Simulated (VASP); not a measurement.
A 63-atom supercell of InP (zinc blende) holds P vacancy in charge state -1. It is relaxed twice, with the total moment held at 0 and at 2 μB. Calculation: PBE GGA, VASP's PBE PAW potentials (set 64) (plane waves; VASP). Numerical set-up: PREC = Normal, LREAL = Auto, ISYM = 0, NELECT = 252.0, EDIFF = 1E-5, 400 eV cut-off, 1×1×1 Γ-centred mesh, Gaussian smearing of 0.050 eV, potentials In P.

The cell is charged, with a uniform compensating background. The supercell is sampled at Γ alone, which is coarse: total energies, pressure and levels can be off, energies of defects by several tenths of an eV.

Q: Which spin state lies lower, and by how much?

A: The state with 0 μB lies lower, by 0.52 eV.

The cell is a supercell with a defect, built from InP (zinc blende).
